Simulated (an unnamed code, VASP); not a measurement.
## HC8 (armchair C ribbon N=16 H edges) in two plane-wave programs

One calculation is typed for both programs; each brings its own data sets. How far apart do they land? Of the first pair: The structure shown is the start of the unnamed-code relaxation below; VASP solves that cell, so the two are compared at the walk's first step.

Calculated with the unnamed code; plane waves, with VASP 6.6.1 beside it; PBE.

## 1. Starting point

The cell holds 36 atoms: 32 C and 4 H. Cell: a = 27.300 Å, b = 7.000 Å, c = 4.155 Å, α = 90.0°, β = 90.0°, γ = 90.0°. Vacuum lies along a and b. The structure's axis is c.

## 2. The unnamed code: relaxation, PBE

The unnamed code runs on its default PAW (the set named soft_2) files.

The two programs are compared at the cell with which this relaxation starts, whose forces are those of its first step.

Input file input.yaml:

```yaml
crystal:
  lattice:
    - [27.3, 0.0, 0.0]
    - [0.0, 7.0, 0.0]
    - [0.0, 0.0, 4.1553870945]
  atoms:
    - { symbol: C, position: [0.162290493, 0.5, 0.006822987] }
    - { symbol: C, position: [0.251519008, 0.5, 0.999833617] }
    - { symbol: C, position: [0.341994555, 0.5, 0.999769322] }
    - { symbol: C, position: [0.432282866, 0.5, 0.000412201] }
    - { symbol: C, position: [0.522546229, 0.5, 0.999954118] }
    - { symbol: C, position: [0.612928489, 0.5, 1.353e-06] }
    - { symbol: C, position: [0.703129, 0.5, 0.000720407] }
    - { symbol: C, position: [0.793550327, 0.5, 0.998915539] }
    - { symbol: C, position: [0.162290493, 0.5, 0.326510346] }
    - { symbol: C, position: [0.251519008, 0.5, 0.333499716] }
    - { symbol: C, position: [0.341994555, 0.5, 0.333564011] }
    - { symbol: C, position: [0.432282866, 0.5, 0.332921132] }
    - { symbol: C, position: [0.522546229, 0.5, 0.333379216] }
    - { symbol: C, position: [0.612928489, 0.5, 0.333331981] }
    - { symbol: C, position: [0.703129, 0.5, 0.332612927] }
    - { symbol: C, position: [0.793550327, 0.5, 0.334417795] }
    - { symbol: H, position: [0.872779169, 0.5, 0.386529315] }
    - { symbol: H, position: [0.127220831, 0.5, 0.446804018] }
    - { symbol: C, position: [0.206449673, 0.5, 0.498915539] }
    - { symbol: C, position: [0.296871, 0.5, 0.500720407] }
    - { symbol: C, position: [0.387071511, 0.5, 0.500001353] }
    - { symbol: C, position: [0.477453771, 0.5, 0.499954118] }
    - { symbol: C, position: [0.567717134, 0.5, 0.500412201] }
    - { symbol: C, position: [0.658005445, 0.5, 0.499769322] }
    - { symbol: C, position: [0.748480992, 0.5, 0.499833617] }
    - { symbol: C, position: [0.837709507, 0.5, 0.506822987] }
    - { symbol: C, position: [0.206449673, 0.5, 0.834417795] }
    - { symbol: C, position: [0.296871, 0.5, 0.832612927] }
    - { symbol: C, position: [0.387071511, 0.5, 0.833331981] }
    - { symbol: C, position: [0.477453771, 0.5, 0.833379216] }
    - { symbol: C, position: [0.567717134, 0.5, 0.832921132] }
    - { symbol: C, position: [0.658005445, 0.5, 0.833564011] }
    - { symbol: C, position: [0.748480992, 0.5, 0.833499716] }
    - { symbol: C, position: [0.837709507, 0.5, 0.826510346] }
    - { symbol: H, position: [0.127220831, 0.5, 0.886529315] }
    - { symbol: H, position: [0.872779169, 0.5, 0.946804018] }
kpoints:
  mp_grid: { grid: [1, 1, 15] }
  band_path: { path: ["Γ", Z], npoints: 50 }
scf:
  occupations: { method: fermi_dirac, width: 0.05 }
hamiltonian:
  xc: pbe
relax:
  max_steps: 40
  f_tol: 0.02
output:
  stress: true
```

The run is started by

```sh
> dft run input.yaml --threads 4 --pin off --max-ram 16384MiB --backend cpu --events-out ev --progress --plain --runs-dir out
```

Numbers of over 12 decimals in the logs are rounded to 6 here.

What it wrote:

```text
Warning: output.stress: scf.convergence.dr2_threshold = 1e-7 eV (the SCF's general default) is looser than the 3.6e-9 eV advised for a printed stress (1e-10 eV for each atom of the cell: 36). What an SCF threshold leaves in a stress goes as its square root, and in the free energy as the threshold itself, and one threshold admits the most on a small cell: [figures from the program's tests cut] Every solve of this run  [...]
Engine: dft, x86_64-unknown-linux-gnu
Pseudopotentials: kind: paw
Pseudopotential: C, paw, valence charge 4, recommended cutoff 420 eV (normal), C.paw
Pseudopotential: H, paw, valence charge 1, recommended cutoff 420 eV (normal), H.paw
Functional definition: PBE
  parameter kappa = 0.804
  parameter beta = 0.066725
  exchange = pbe_x(kappa = kappa, mu = beta*pi^2/3)
  correlation = pbe_c(beta = beta)
Crystal: 36 atoms, lattice volume = 794.094 Å³
Basis set: ecut = 420 eV, 15485 PW (Γ), exchange–correlation on 384×96×60 points (8 copies of the dense FFT grid, shifted against one another)
Bands: 102, of which v1, the nominal top of the filled ones, is band 66 counted from 1 (65 counted from 0)
Symmetry: 8 space group operations
Space group: Pmma (ITA 51), of the structure as read, at distance tolerance 9.3e-5 Å
k-points: 8 of 15
Non-local potential: C, projectors of the file, l = 0: 2, l = 1: 2, l = 2: 1
Non-local potential: H, projectors of the file, l = 0: 2, l = 1: 1
PAW form: soft (Blöchl's): semilocal exchange-correlation on the pseudo side does not see the compensation charge
PAW one-centre angular grid: C, 110 points (default); XC on 64 Gauss nodes
PAW one-centre angular grid: H, 110 points (default); XC on 64 Gauss nodes
Initial density: superposition of atomic densities (neutral atoms: chi_scale 0, normalization atom), corrected by the library's trained network
Initial wavefunctions: pseudopotential atomic-orbital guess
Functional: x = pbe(κ = 0.804, μ = 0.219515), c = pbe(β = 0.066725)
SCF iter   1: F=—  HF=-8092.440351 eV  |F-HF|=—  |Δ(HF+E_count)|=         —  Δρ=2.54e-3  dr2=1.38e-1  ethr=1.77e-3  ⟨swp⟩=10.4  Hψ=5039  notcnv=0  defer=156
preconditioner: auto → Resta (q_TF=auto, 2.023 Å⁻¹)  ε∞=2.1  [insulator: Δε(μ)=0.579 eV  Ē_g=14.676 eV  σ=0.050 eV  W_gap=0.99  n_scr=122 (ndim 8)  ℏωp=15.1 eV  f_vac=0.579  D(μ)=0.02/eV (n_scr^D=0)  ε∞_Penn≈2.1  vacuum switching on, ρ_ref=1.6e-2 e/Å³]
SCF iter   2: F=—  HF=-8092.420572 eV  |F-HF|=—  |Δ(HF+E_count)|=   1.98e-2  Δρ=1.82e-3  dr2=7.64e-2  ethr=1.05e-4  ⟨swp⟩=2.0  Hψ=1245  notcnv=0  defer=227
SCF iter   3: F=—  HF=-8092.413585 eV  |F-HF|=—  |Δ(HF+E_count)|=   6.99e-3  Δρ=9.75e-4  dr2=2.31e-2  ethr=5.79e-5  ⟨swp⟩=2.0  Hψ=900  notcnv=0  defer=227
SCF iter   4: F=—  HF=-8092.412120 eV  |F-HF|=—  |Δ(HF+E_count)|=   1.47e-3  Δρ=5.08e-4  dr2=3.63e-3  ethr=1.75e-5  ⟨swp⟩=1.8  Hψ=884  notcnv=0  defer=227
SCF iter   5: F=—  HF=-8092.413704 eV  |F-HF|=—  |Δ(HF+E_count)|=   1.58e-3  Δρ=1.88e-4  dr2=2.88e-4  ethr=2.75e-6  ⟨swp⟩=2.4  Hψ=1199  notcnv=0  defer=233
SCF iter   6: F=—  HF=-8092.414468 eV  |F-HF|=—  |Δ(HF+E_count)|=   7.64e-4  Δρ=6.52e-5  dr2=2.99e-5  ethr=2.18e-7  ⟨swp⟩=2.5  Hψ=1148  notcnv=0  defer=232
SCF iter   7: F=-8092.414539 eV  HF=-8092.414538 eV  |F-HF|=6.10e-7  |Δ(HF+E_count)|=   7.02e-5  Δρ=1.85e-5  dr2=2.39e-6  ethr=7.58e-9  ⟨swp⟩=4.0  Hψ=2414  notcnv=0
SCF 1 converged in 7 iterations: F = -8092.414539 eV  dr2 = 2.39e-6
  greatest PAW one-centre occupation: 0.689 electrons in one spin orbital (limit 2), on the C atom at site 33 (counted from 0), in its partial waves of l = 0
relax step   1: F+E_penalty+E_count = -8092.41453891 eV  Δ(F+E_penalty+E_count) = +0.000e0 eV  max|allowed force component| = 1.238e0 eV/Å  Δτ_max = 0.0000 Å  (7 SCF iters, dr2 threshold 1.00e-5 eV, accepted)
Initial density: handed on by an earlier stage of this run
Initial wavefunctions: those handed on with the density
iter 1 solved again at ethr=9.19e-5 eV; its pass at ethr=3.10e-3 eV (dr2=1.21e-1 eV) is discarded
[...]
atom   2  C     -0.00039151     0.00000000    -0.00078324
  atom   3  C     -0.00047793     0.00000000    -0.00040419
  atom   4  C      0.00019274    -0.00000000    -0.00051844
  atom   5  C      0.00004004     0.00000000    -0.00135781
  atom   6  C      0.00080416     0.00000000    -0.00152491
  atom   7  C     -0.00127890     0.00000000    -0.00308171
  atom   8  C      0.00104076     0.00000000    -0.00519676
  atom   9  C     -0.00527928     0.00000000    -0.00402967
  atom  10  C     -0.00039151     0.00000000     0.00078324
  atom  11  C     -0.00047793     0.00000000     0.00040419
  atom  12  C      0.00019274     0.00000000     0.00051844
  atom  13  C      0.00004004     0.00000000     0.00135781
  atom  14  C      0.00080416     0.00000000     0.00152491
  atom  15  C     -0.00127890     0.00000000     0.00308171
  atom  16  C      0.00104076     0.00000000     0.00519676
  atom  17  H     -0.00599490    -0.00000000     0.00329154
  atom  18  H      0.00599490     0.00000000    -0.00329154
  atom  19  C     -0.00104076     0.00000000    -0.00519676
  atom  20  C      0.00127890     0.00000000    -0.00308171
  atom  21  C     -0.00080416     0.00000000    -0.00152491
  atom  22  C     -0.00004004     0.00000000    -0.00135781
  atom  23  C     -0.00019274     0.00000000    -0.00051844
  atom  24  C      0.00047793     0.00000000    -0.00040419
  atom  25  C      0.00039151     0.00000000    -0.00078324
[...]
atom  29  C     -0.00080416     0.00000000     0.00152491
  atom  30  C     -0.00004004     0.00000000     0.00135781
  atom  31  C     -0.00019274     0.00000000     0.00051844
  atom  32  C      0.00047793    -0.00000000     0.00040419
  atom  33  C      0.00039151     0.00000000     0.00078324
  atom  34  C      0.00527928     0.00000000    -0.00402967
  atom  35  H      0.00599490     0.00000000     0.00329154
  atom  36  H     -0.00599490     0.00000000    -0.00329154
  max |Σ_I F_I| component: 5.20e-18 eV/Å
--- Stress (GPa, compression-positive) ---
       -0.002248       0.000000       0.000000
        0.000000       0.130920       0.000000
        0.000000       0.000000      10.878083
  P = ⅓ Tr σ = 3.6689 GPa (36.689 kbar)
--- Band table (eV; the first three rows and the last of 8) ---
  k-point 0: bands = [... 62 lower, -1.3682, -0.8505, -0.4234, -0.1905, 0.4491, 0.6427, 1.0952, 1.5205, ... 32 higher]
  k-point 1: bands = [... 62 lower, -1.4169, -1.1018, -0.6108, -0.5827, 0.8064, 0.8333, 1.3545, 1.5703, ... 32 higher]
  k-point 2: bands = [... 62 lower, -1.6399, -1.5090, -1.1803, -1.0096, 1.1400, 1.4094, 1.5621, 1.9169, ... 32 higher]
  k-point 7: bands = [... 62 lower, -3.1042, -2.8033, -2.5844, -2.4610, 1.8501, 1.9908, 2.3337, 2.6839, ... 32 higher]
--- Relaxed structure (4 steps of the walk, 4 accepted, 0 SCFs on fresh bases) ---
  F+E_penalty+E_count = -8092.52362976 eV   max|allowed force component| = 5.995e-3 eV/Å
  atoms:
    - { symbol: C, position: [0.160088, 0.5, 0.00388938] }
    - { symbol: C, position: [0.250100, 0.5, 0.998651] }
    - { symbol: C, position: [0.341106, 0.5, 0.998714] }
    - { symbol: C, position: [0.431893, 0.5, -0.000749327] }
    - { symbol: C, position: [0.522669, 0.5, 0.998841] }
    - { symbol: C, position: [0.613575, 0.5, -0.00115765] }
    - { symbol: C, position: [0.704302, 0.5, -0.000464301] }
    - { symbol: C, position: [0.795186, 0.5, 0.997710] }
    - { symbol: C, position: [0.160088, 0.5, 0.329444] }
    - { symbol: C, position: [0.250100, 0.5, 0.334682] }
    - { symbol: C, position: [0.341106, 0.5, 0.334620] }
    - { symbol: C, position: [0.431893, 0.5, 0.334083] }
    - { symbol: C, position: [0.522669, 0.5, 0.334492] }
    - { symbol: C, position: [0.613575, 0.5, 0.334491] }
    - { symbol: C, position: [0.704302, 0.5, 0.333798] }
    - { symbol: C, position: [0.795186, 0.5, 0.335623] }
    - { symbol: H, position: [0.874669, 0.5, 0.377622] }
    - { symbol: H, position: [0.125331, 0.5, 0.455711] }
    - { symbol: C, position: [0.204814, 0.5, 0.497710] }
    - { symbol: C, position: [0.295698, 0.5, 0.499536] }
    - { symbol: C, position: [0.386425, 0.5, 0.498842] }
    - { symbol: C, position: [0.477331, 0.5, 0.498841] }
    - { symbol: C, position: [0.568107, 0.5, 0.499251] }
    - { symbol: C, position: [0.658894, 0.5, 0.498714] }
    - { symbol: C, position: [0.749900, 0.5, 0.498651] }
    - { symbol: C, position: [0.839912, 0.5, 0.503889] }
    - { symbol: C, position: [0.204814, 0.5, 0.835623] }
    - { symbol: C, position: [0.295698, 0.5, 0.833798] }
    - { symbol: C, position: [0.386425, 0.5, 0.834491] }
    - { symbol: C, position: [0.477331, 0.5, 0.834492] }
    - { symbol: C, position: [0.568107, 0.5, 0.834083] }
    - { symbol: C, position: [0.658894, 0.5, 0.834620] }
    - { symbol: C, position: [0.749900, 0.5, 0.834682] }
    - { symbol: C, position: [0.839912, 0.5, 0.829444] }
    - { symbol: H, position: [0.125331, 0.5, 0.877622] }
    - { symbol: H, position: [0.874669, 0.5, 0.955711] }
```

Run time: 1.9 min. Hardware: 4 threads of Intel Xeon Platinum 8259CL at 2.50GHz (Skylake/Cascade Lake), shared host; peak memory 3.2 GiB.

## 3. VASP: single point, PBE, start cell, pair 1

The same cell, functional, mesh and smearing now go to VASP, with its own data sets.

Lines of VASP's logs that name or quote its potential files are left out.

Input file INCAR:

```
SYSTEM = HC8
PREC = Accurate
ENCUT = 520
EDIFF = 1E-06
NELM = 120
ISMEAR = -1
SIGMA = 0.05
LREAL = Auto
ALGO = Normal
GGA = PE
NBANDS = 92
LORBIT = 11
LWAVE = .FALSE.
LCHARG = .FALSE.
ISIF = 2
LASPH = .TRUE.
GGA_COMPAT = .FALSE.
EFERMI = MIDGAP
KPAR = 4
```

Input file POSCAR:

```
HC8
1.0
   27.3000000000      0.0000000000      0.0000000000
    0.0000000000      7.0000000000      0.0000000000
    0.0000000000      0.0000000000      4.1553870945
C H
32 4
Direct
    0.1622904762      0.5000000000      0.0068229991
    0.2515190110      0.5000000000      0.9998336326
    0.3419945421      0.5000000000      0.9997693185
    0.4322828571      0.5000000000      0.0004121644
    0.5225462271      0.5000000000      0.9999540786
    0.6129284982      0.5000000000      0.0000013724
    0.7031290110      0.5000000000      0.0007204389
    0.7935503297      0.5000000000      0.9989155472
    0.1622904762      0.5000000000      0.3265103038
    0.2515190110      0.5000000000      0.3334996704
    0.3419945421      0.5000000000      0.3335639845
    0.4322828571      0.5000000000      0.3329211385
    0.5225462271      0.5000000000      0.3333792244
    0.6129284982      0.5000000000      0.3333319306
    0.7031290110      0.5000000000      0.3326128640
    0.7935503297      0.5000000000      0.3344177557
    0.2064496703      0.5000000000      0.4989155472
    0.2968709890      0.5000000000      0.5007204390
    0.3870715018      0.5000000000      0.5000013724
    0.4774537729      0.5000000000      0.4999540786
    0.5677171429      0.5000000000      0.5004121644
    0.6580054579      0.5000000000      0.4997693185
    0.7484809890      0.5000000000      0.4998336326
    0.8377095238      0.5000000000      0.5068229992
    0.2064496703      0.5000000000      0.8344177558
    0.2968709890      0.5000000000      0.8326128640
    0.3870715018      0.5000000000      0.8333319306
    0.4774537729      0.5000000000      0.8333792244
    0.5677171429      0.5000000000      0.8329211385
    0.6580054579      0.5000000000      0.8335639845
    0.7484809890      0.5000000000      0.8334996704
    0.8377095238      0.5000000000      0.8265103038
    0.8727791575      0.5000000000      0.3865292666
    0.1272208425      0.5000000000      0.4468040364
    0.1272208425      0.5000000000      0.8865292666
    0.8727791575      0.5000000000      0.9468040364
```

Input file KPOINTS:

```
Automatic mesh
0
Gamma
1 1 15
0 0 0
```

PAW data sets: C and H (PBE family, release 64).

The run is started by

```sh
> mpirun -np 4 vasp_std
```

What it wrote:

```text
[banner, memory and clock lines left out]
running    4 mpi-ranks, on    1 nodes
[...]
LDA part: xc-table for (Slater+PW92), standard interpolation
 POSCAR, INCAR and KPOINTS ok, starting setup
[...]
entering main loop
       N       E                     dE             d eps       ncg     rms          rms(c)
DAV:   1     0.101384674427E+04    0.10138E+04   -0.56288E+04  1488   0.118E+03
DAV:   2    -0.176911783676E+03   -0.11908E+04   -0.11315E+04  2088   0.281E+02
DAV:   3    -0.329361942044E+03   -0.15245E+03   -0.15149E+03  1752   0.104E+02
DAV:   4    -0.333719706633E+03   -0.43578E+01   -0.43455E+01  1896   0.211E+01
[...]
DAV:  21    -0.307496197320E+03   -0.38928E-05   -0.34376E-07  1104   0.178E-03    0.530E-04
DAV:  22    -0.307496199572E+03   -0.22523E-05   -0.17531E-07  1084   0.113E-03    0.174E-04
DAV:  23    -0.307496200343E+03   -0.77105E-06   -0.60693E-08  1056   0.582E-04
   1 F= -.30749620E+03 E0= -.30749605E+03  d E =-.300270E-03
```

From OUTCAR (step 3):

```text
  Total       10.3428547      0.3269343     62.9535763      0.0000000     -0.0000000      0.0000000
  in kB       20.8679042      0.6596277    127.0161122      0.0000000     -0.0000000      0.0000000
  external PRESSURE =      49.5145480 kB  Pullay stress =       0.0000000 kB

 POSITION                                       TOTAL-FORCE (eV/Angst)
 -----------------------------------------------------------------------------------
      4.43053      3.50000      0.02835        -0.248593     -0.000000     -1.258238
      6.86647      3.50000      4.15470         0.000094      0.000000     -0.567104
      9.33645      3.50000      4.15443         0.026884      0.000000     -0.469276
     11.80132      3.50000      0.00171        -0.007876     -0.000000     -0.530329
     14.26551      3.50000      4.15520        -0.009224      0.000000     -0.499848
     16.73295      3.50000      0.00001         0.002084     -0.000000     -0.524720
     19.19542      3.50000      0.00299         0.046503      0.000000     -0.549876
     21.66392      3.50000      4.15088        -0.136409      0.000000     -0.371591
      4.43053      3.50000      1.35678        -0.248593     -0.000000      1.258238
      6.86647      3.50000      1.38582         0.000094     -0.000000      0.567104
      9.33645      3.50000      1.38609         0.026884      0.000000      0.469276
     11.80132      3.50000      1.38342        -0.007876      0.000000      0.530329
     14.26551      3.50000      1.38532        -0.009224      0.000000      0.499848
     16.73295      3.50000      1.38512         0.002084     -0.000000      0.524720
[...]
-----------------------------------------------------------------------------------
    total drift:                                0.000000      0.000000      0.000095

  FREE ENERGIE OF THE ION-ELECTRON SYSTEM (eV)
  ---------------------------------------------------
  free  energy   TOTEN  =      -307.4962003431 eV

  energy  without entropy=     -307.4959000732  energy(sigma->0) =     -307.49605021

[... 3 further parts left out ...]
[key lines of the parts left out:]
E-fermi :  -0.6991
```

## 4. Side by side

Known differences besides the potentials themselves: the cutoff is 420 eV in the unnamed code and 520 eV in VASP (PREC = Accurate, projectors in real space). Total energies have different zeros and are not compared.

Forces on 7 of the 36 atoms, those with the largest forces and the largest differences (eV/Å; atoms numbered as in POSCAR):

| atom | unnamed code x, y, z | VASP x, y, z |
| --- | --- | --- |
| C1 | -0.228, 0.000, -1.238 | -0.249, 0.000, -1.258 |
| C9 | -0.228, 0.000, 1.238 | -0.249, 0.000, 1.258 |
| C10 | -0.001, 0.000, 0.561 | 0.000, 0.000, 0.567 |
| C23 | 0.001, 0.000, -0.561 | 0.000, 0.000, -0.567 |
| C24 | 0.228, 0.000, -1.238 | 0.249, 0.000, -1.258 |
| C31 | 0.001, 0.000, 0.561 | 0.000, 0.000, 0.567 |
| C32 | 0.228, 0.000, 1.238 | 0.249, 0.000, 1.258 |

The forces differ by 7.0 meV/Å r.m.s., which is 1.9 % of the r.m.s. force of 0.362 eV/Å (both taken over all components).

## 5. The unnamed code: relaxation, PBE

This run makes the geometry at which the two programs are then compared.

The structure compared here is the end of the unnamed-code relaxation.

This is the run of step 2 again, met here at its other cell.

[end of part 1 of 2]

[Lines on the potential files, build, host, timing and source positions are cut from VASP's logs without a mark.]

[Logs are printed without paths, hosts, clocks, repeated set-up lines and the standing remarks that a program may print on its own settings, such as how far it seeks lower states.]

[Hosts, paths, dates, database ids (printed as entryN), source tags and the programs' standing remarks are cut or masked in the printed files.]

[VASP runs that did not converge can be left out without a line of their own.]
